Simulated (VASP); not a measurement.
Level of theory: PBEsol GGA, VASP's PBE PAW potentials (set 64) (plane waves; VASP).

VASP ran on this input.

File POSCAR:
```
TiO2
1
    5.0327500000     0.0000000000     0.0000000000
    0.0000000000     8.9864110000     0.0000000000
    0.0000000000     0.0000000000     5.3357440000
Ti O
8 16
Direct
  0.1379100000   0.3710300000   0.4025800000
  0.8620900000   0.6289700000   0.5974200000
  0.3620900000   0.6289700000   0.9025800000
  0.6379100000   0.3710300000   0.0974200000
  0.6379100000   0.1289700000   0.5974200000
  0.3620900000   0.8710300000   0.4025800000
  0.8620900000   0.8710300000   0.0974200000
  0.1379100000   0.1289700000   0.9025800000
  0.4647100000   0.2697100000   0.3899900000
  0.5352900000   0.7302900000   0.6100100000
  0.0352900000   0.7302900000   0.8899900000
  0.9647100000   0.2697100000   0.1100100000
  0.9647100000   0.2302900000   0.6100100000
  0.0352900000   0.7697100000   0.3899900000
  0.5352900000   0.7697100000   0.1100100000
  0.4647100000   0.2302900000   0.8899900000
  0.8166300000   0.0104800000   0.8511900000
  0.1833700000   0.9895200000   0.1488100000
  0.6833700000   0.9895200000   0.3511900000
  0.3166300000   0.0104800000   0.6488100000
  0.3166300000   0.4895200000   0.1488100000
  0.6833700000   0.5104800000   0.8511900000
  0.1833700000   0.5104800000   0.6488100000
  0.8166300000   0.4895200000   0.3511900000
```

INCAR:
```
SYSTEM = TiO2
PREC = Accurate; ENCUT = 400; LREAL = Auto
LASPH = T
EDIFF = 1E-6; NELM = 100; ALGO = Normal
LMAXMIX = 4
ISMEAR = 0; SIGMA = 0.01
GGA = PS
ISIF = 2
LWAVE = F; LCHARG = F
```

File KPOINTS:
```
kpoints
0
gamma
5 3 5
0 0 0
```

POTCAR, in this order: Ti_sv O (PBE.64 set). Program: vasp_std.

Output

**OSZICAR**
```
       N       E                     dE             d eps       ncg     rms          rms(c)
DAV:   1     0.293752879073E+04    0.29375E+04   -0.80425E+04  4140   0.171E+03
DAV:   2     0.378464346985E+03   -0.25591E+04   -0.24360E+04  4148   0.574E+02
DAV:   3    -0.230836588526E+03   -0.60930E+03   -0.59092E+03  4868   0.249E+02
DAV:   4    -0.282931843929E+03   -0.52095E+02   -0.51932E+02  5968   0.795E+01
DAV:   5    -0.286298009433E+03   -0.33662E+01   -0.33648E+01  6520   0.165E+01    0.713E+01
DAV:   6    -0.224689211558E+03    0.61609E+02   -0.37982E+02  5658   0.103E+02    0.267E+01
DAV:   7    -0.224567070075E+03    0.12214E+00   -0.53076E+01  5968   0.292E+01    0.173E+01
DAV:   8    -0.224545249644E+03    0.21820E-01   -0.10117E+01  5604   0.163E+01    0.625E+00
DAV:   9    -0.224213797956E+03    0.33145E+00   -0.45103E+00  5744   0.106E+01    0.255E+00
DAV:  10    -0.224204454108E+03    0.93438E-02   -0.42488E-01  6216   0.272E+00    0.387E-01
DAV:  11    -0.224202871876E+03    0.15822E-02   -0.30955E-02  5744   0.674E-01    0.178E-01
DAV:  12    -0.224203135518E+03   -0.26364E-03   -0.17567E-03  5684   0.181E-01    0.804E-02
DAV:  13    -0.224203070805E+03    0.64713E-04   -0.61269E-04  5872   0.995E-02    0.491E-02
DAV:  14    -0.224203065952E+03    0.48532E-05   -0.15044E-04  5735   0.563E-02    0.279E-02
DAV:  15    -0.224203062384E+03    0.35676E-05   -0.75456E-05  5792   0.346E-02    0.768E-03
DAV:  16    -0.224203063988E+03   -0.16036E-05   -0.13333E-05  5792   0.159E-02    0.970E-03
DAV:  17    -0.224203062873E+03    0.11150E-05   -0.31872E-06  3272   0.106E-02    0.248E-03
DAV:  18    -0.224203062924E+03   -0.51412E-07   -0.12146E-06  2749   0.456E-03
   1 F= -.22420306E+03 E0= -.22420306E+03  d E =-.117493E-58
```

**OUTCAR**
```
------------------------ aborting loop because EDIFF is reached ----------------------------------------
  FORCE on cell =-STRESS in cart. coord.  units (eV):
  Direction    XX          YY          ZZ          XY          YZ          ZX
  --------------------------------------------------------------------------------------
  Total       13.5925923     13.5032189     12.4226901      0.0000000      0.0000000     -0.0000000
  in kB       90.2456451     89.6522656     82.4782838      0.0000000      0.0000000     -0.0000000
  external PRESSURE =      87.4587315 kB  Pullay stress =       0.0000000 kB
  volume of cell :      241.32
      direct lattice vectors                 reciprocal lattice vectors
     5.032750000  0.000000000  0.000000000     0.198698525  0.000000000  0.000000000
     0.000000000  8.986411000  0.000000000     0.000000000  0.111279130  0.000000000
     0.000000000  0.000000000  5.335744000     0.000000000  0.000000000  0.187415288
 POSITION                                       TOTAL-FORCE (eV/Angst)
 -----------------------------------------------------------------------------------
      0.69407      3.33423      2.14806         0.031214     -0.179452     -0.056426
      4.33868      5.65218      3.18768        -0.031214      0.179452      0.056426
      1.82231      5.65218      4.81594        -0.031214      0.179452     -0.056426
      3.21044      3.33423      0.51981         0.031214     -0.179452      0.056426
      3.21044      1.15898      3.18768         0.031214      0.179452      0.056426
      1.82231      7.82743      2.14806        -0.031214     -0.179452     -0.056426
      4.33868      7.82743      0.51981        -0.031214     -0.179452      0.056426
      0.69407      1.15898      4.81594         0.031214      0.179452     -0.056426
      2.33877      2.42372      2.08089         0.106398     -0.130481      0.004570
      2.69398      6.56269      3.25486        -0.106398      0.130481     -0.004570
      0.17761      6.56269      4.74876        -0.106398      0.130481      0.004570
      4.85514      2.42372      0.58699         0.106398     -0.130481     -0.004570
      4.85514      2.06948      3.25486         0.106398      0.130481     -0.004570
      0.17761      6.91693      2.08089        -0.106398     -0.130481      0.004570
      2.69398      6.91693      0.58699        -0.106398     -0.130481     -0.004570
      2.33877      2.06948      4.74876         0.106398      0.130481      0.004570
      4.10989      0.09418      4.54173        -0.361496     -0.137319     -0.243374
      0.92286      8.89223      0.79401         0.361496      0.137319      0.243374
      3.43923      8.89223      1.87386         0.361496      0.137319     -0.243374
      1.59352      0.09418      3.46188        -0.361496     -0.137319      0.243374
      1.59352      4.39903      0.79401        -0.361496      0.137319      0.243374
      3.43923      4.58738      4.54173         0.361496     -0.137319     -0.243374
      0.92286      4.58738      3.46188         0.361496     -0.137319      0.243374
      4.10989      4.39903      1.87386        -0.361496      0.137319     -0.243374
 -----------------------------------------------------------------------------------
    total drift:                                0.000000      0.000000      0.000000
  FREE ENERGIE OF THE ION-ELECTRON SYSTEM (eV)
  ---------------------------------------------------
  free  energy   TOTEN  =      -224.2030629242 eV

  energy  without entropy=     -224.2030629242  energy(sigma->0) =     -224.20306292
```
(Selected blocks of OUTCAR.)

### OUTCAR
```
 val. band max:        4.6515668302   @ k =   0.0000   0.0000   0.0000

 cond. band min:       7.0591284103   @ k =   0.0000   0.0000   0.0000


 Fermi energy:         4.7639039534

 k-point     1 :       0.0000    0.0000    0.0000
  band No.  band energies     occupation
      1     -51.3216      2.00000
      2     -51.3072      2.00000
      3     -51.2893      2.00000
      4     -51.2752      2.00000
      5     -51.2737      2.00000
      6     -51.2735      2.00000
      7     -51.2480      2.00000
      8     -51.2476      2.00000
      9     -28.0164      2.00000
     10     -27.9664      2.00000
     11     -27.9647      2.00000
     12     -27.9595      2.00000
     13     -27.9285      2.00000
     14     -27.8626      2.00000
     15     -27.8483      2.00000
     16     -27.7843      2.00000
     17     -27.7653      2.00000
     18     -27.7334      2.00000
     19     -27.7329      2.00000
     20     -27.7182      2.00000
     21     -27.7017      2.00000
     22     -27.6960      2.00000
     23     -27.6936      2.00000
     24     -27.6360      2.00000
     25     -27.6170      2.00000
     26     -27.6126      2.00000
     27     -27.6048      2.00000
     28     -27.5833      2.00000
     29     -27.5806      2.00000
     30     -27.5757      2.00000
     31     -27.5617      2.00000
     32     -27.5542      2.00000
     33     -13.3531      2.00000
     34     -12.5230      2.00000
     35     -12.5210      2.00000
     36     -12.2185      2.00000
     37     -11.9293      2.00000
     38     -11.8684      2.00000
     39     -11.8136      2.00000
     40     -11.8054      2.00000
     41     -11.6908      2.00000
     42     -11.6690      2.00000
     43     -11.6312      2.00000
     44     -11.6104      2.00000
     45     -11.5770      2.00000
     46     -11.5090      2.00000
     47     -11.3230      2.00000
     48     -11.2317      2.00000
     49      -0.5724      2.00000
     50      -0.5375      2.00000
     51      -0.2076      2.00000
...
```

At this cut-off the stress carries a Pulay error, which pulls relaxed volumes low.

The structure is brookite TiO2 (Pbca) from a computed database, with its cell scaled down and not relaxed. The large positive pressure comes mainly from this compression, and the energy, forces and gap are those of the compressed cell.
